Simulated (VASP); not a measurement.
All values below come from PBEsol GGA, VASP's PBE PAW potentials (set 64) (plane waves; VASP 6.6.1).

Input for VASP

**POSCAR**
```
EuO
1.0
  0.0000000000   2.4358990353   2.4358990353
  2.4358990353   0.0000000000   2.4358990353
  2.4358990353   2.4358990353   0.0000000000
Eu O
1 1
direct
  0.0000000000   0.0000000000   0.0000000000
  0.5000000000   0.5000000000   0.5000000000
```

### KPOINTS
```
Automatic mesh
0
Gamma
8 8 8
0 0 0
```

### INCAR
```
SYSTEM = EuO
PREC = Accurate
ENCUT = 600
EDIFF = 1E-7
NELM = 100
ALGO = Normal
LREAL = .FALSE.
LASPH = .TRUE.
ISMEAR = 0
SIGMA = 0.05
GGA = PS
LMAXMIX = 6
LWAVE = .FALSE.
LCHARG = .FALSE.
ISIF = 3
IBRION = 2
NSW = 40
EDIFFG = -0.01
PSTRESS = 20
```

POTCAR, in this order: Eu_2 O (PBE.64 set). Program: vasp_std.

What VASP printed:

File OUTCAR:
```
 ion  position               nearest neighbor table
   1  0.000  0.000  0.000-   2 2.44   2 2.44   2 2.44   2 2.44   2 2.44   2 2.44
   2  0.500  0.500  0.500-   1 2.44   1 2.44   1 2.44   1 2.44   1 2.44   1 2.44
  LATTYP: Found a face centered cubic cell.
 ALAT       =     4.8717980706
 Subroutine PRICEL returns:
 Original cell was already a primitive cell.
 Subroutine GETGRP returns: Found 48 space group operations
The static configuration has the point symmetry O_h .
The dynamic configuration has the point symmetry O_h .
 Subroutine INISYM returns: Found 48 space group operations
 Subroutine IBZKPT returns following result:
 Found     29 irreducible k-points:

 Following reciprocal coordinates:
            Coordinates               Weight
  0.000000  0.000000  0.000000      1.000000
  0.125000  0.000000  0.000000      8.000000
  0.250000  0.000000  0.000000      8.000000
  0.375000  0.000000  0.000000      8.000000
  0.500000  0.000000  0.000000      4.000000
  0.125000  0.125000  0.000000      6.000000
  0.250000  0.125000  0.000000     24.000000
  0.375000  0.125000  0.000000     24.000000
  0.500000  0.125000  0.000000     24.000000
 -0.375000  0.125000  0.000000     24.000000
 -0.250000  0.125000  0.000000     24.000000
 -0.125000  0.125000  0.000000     12.000000
  0.250000  0.250000  0.000000      6.000000
  0.375000  0.250000  0.000000     24.000000
  0.500000  0.250000  0.000000     24.000000
 -0.375000  0.250000  0.000000     24.000000
 -0.250000  0.250000  0.000000     12.000000
  0.375000  0.375000  0.000000      6.000000
  0.500000  0.375000  0.000000     24.000000
 -0.375000  0.375000  0.000000     12.000000
  0.500000  0.500000  0.000000      3.000000
  0.375000  0.250000  0.125000     24.000000
  0.500000  0.250000  0.125000     48.000000
 -0.375000  0.250000  0.125000     24.000000
  0.500000  0.375000  0.125000     24.000000
 -0.375000  0.375000  0.125000     48.000000
 -0.250000  0.375000  0.125000     24.000000
 -0.375000  0.500000  0.125000     12.000000
 -0.250000  0.500000  0.250000      6.000000
   k-points           NKPTS =     29   k-points in BZ     NKDIM =     29   number of bands    NBANDS=     11
   number of dos      NEDOS =    301   number of ions     NIONS =      2
   total plane-waves  NPLWV =  21952
   dimension x,y,z NGX =    28 NGY =   28 NGZ =   28
   dimension x,y,z NGXF=    56 NGYF=   56 NGZF=   56
   ions per type =               1   1
   PREC   = accura    normal or accurate (medium, high low for compatibility)
   ISTART =      0    job   : 0-new  1-cont  2-samecut
   ICHARG =      2    charge: 1-file 2-atom 10-const
   ISPIN  =      1    spin polarized calculation?
   LNONCOLLINEAR =      F non collinear calculations
   LSORBIT =      F    spin-orbit coupling
   INIWAV =      1    electr: 0-lowe 1-rand  2-diag
   ENCUT  =  600.0 eV  44.10 Ry    6.64 a.u.   6.88  6.88  6.88*2*pi/ulx,y,z
   NELM   =    100;   NELMIN=  2; NELMDL= -5     # of ELM steps
   EDIFF  = 0.1E-06   stopping-criterion for ELM
   LREAL  =      F    real-space projection
   NLSPLINE    = F    spline interpolate recip. space projectors
   LMAXMIX     =    6 max onsite mixed and CHGCAR
   VOSKOWN=      0    Vosko Wilk Nusair interpolation
   EDIFFG = -.1E-01   stopping-criterion for IOM
   NSW    =     40    number of steps for IOM
   NBLOCK =      1;   KBLOCK =     40    inner block; outer block
   IBRION =      2    ionic relax: 0-MD 1-quasi-New 2-CG
   NFREE  =      1    steps in history (QN), initial steepest desc. (CG)
   ISIF   =      3    stress and relaxation
   ISYM   =      2    0-nonsym 1-usesym 2-fastsym
   TEIN   =    0.0    initial temperature
   TEBEG  =    0.0;   TEEND  =   0.0 temperature during run
   SMASS  =  -3.00    Nose mass-parameter (am)
...
```

**OSZICAR**
```
       N       E                     dE             d eps       ncg     rms          rms(c)
DAV:   1     0.104171949584E+03    0.10417E+03   -0.68755E+03   662   0.139E+03
DAV:   2    -0.625117181507E+01   -0.11042E+03   -0.10506E+03   959   0.352E+02
DAV:   3    -0.156340324672E+02   -0.93829E+01   -0.92355E+01  1008   0.107E+02
DAV:   4    -0.157609355304E+02   -0.12690E+00   -0.12671E+00  1036   0.115E+01
DAV:   5    -0.157620959385E+02   -0.11604E-02   -0.11594E-02   924   0.770E-01    0.192E+01
DAV:   6    -0.141326428461E+02    0.16295E+01   -0.11092E+01  1003   0.291E+01    0.188E+01
DAV:   7    -0.140519420631E+02    0.80701E-01   -0.45513E-01   980   0.663E+00    0.113E+01
DAV:   8    -0.140524484233E+02   -0.50636E-03   -0.82081E-02   943   0.372E+00    0.424E-01
DAV:   9    -0.140520815067E+02    0.36692E-03   -0.21914E-03   826   0.459E-01    0.163E-01
DAV:  10    -0.140521533161E+02   -0.71809E-04   -0.54481E-04   988   0.280E-01    0.742E-02
DAV:  11    -0.140521521724E+02    0.11437E-05   -0.21200E-05  1007   0.541E-02    0.178E-02
DAV:  12    -0.140521528882E+02   -0.71589E-06   -0.16930E-06   698   0.135E-02    0.102E-03
DAV:  13    -0.140521529572E+02   -0.68971E-07   -0.52957E-08   650   0.296E-03
   1 F= -.13691303E+02 E0= -.13691303E+02  d E =-.136913E+02
```

### OUTCAR
```
------------------------ aborting loop because EDIFF is reached ----------------------------------------
  FORCE on cell =-STRESS in cart. coord.  units (eV):
  Direction    XX          YY          ZZ          XY          YZ          ZX
  --------------------------------------------------------------------------------------
  Total        0.3598137      0.3598137      0.3598137      0.0000000      0.0000000      0.0000000
  in kB       19.9425409     19.9425409     19.9425409      0.0000000      0.0000000      0.0000000
  external PRESSURE =      -0.0574591 kB  Pullay stress =      20.0000000 kB
  volume of cell :       28.91
      direct lattice vectors                 reciprocal lattice vectors
     0.000000000  2.435899035  2.435899035    -0.205263023  0.205263023  0.205263023
     2.435899035  0.000000000  2.435899035     0.205263023 -0.205263023  0.205263023
     2.435899035  2.435899035  0.000000000     0.205263023  0.205263023 -0.205263023
  FREE ENERGIE OF THE ION-ELECTRON SYSTEM (eV)
  ---------------------------------------------------
  free  energy   TOTEN  =       -14.0521529572 eV

  energy  without entropy=      -14.0521529572  energy(sigma->0) =      -14.05215296
  enthalpy is  TOTEN    =       -13.6913025006 eV   P V=        0.3608504566

 reached required accuracy - stopping structural energy minimisation
```
(Selected blocks of OUTCAR.)

The 4f electrons are frozen in the core of the lanthanide potential, so 4f levels, which can set the real gap, and their magnetism are missing.

The compound is EuO in the rock salt structure. It was relaxed first under an external pressure of 2 GPa.
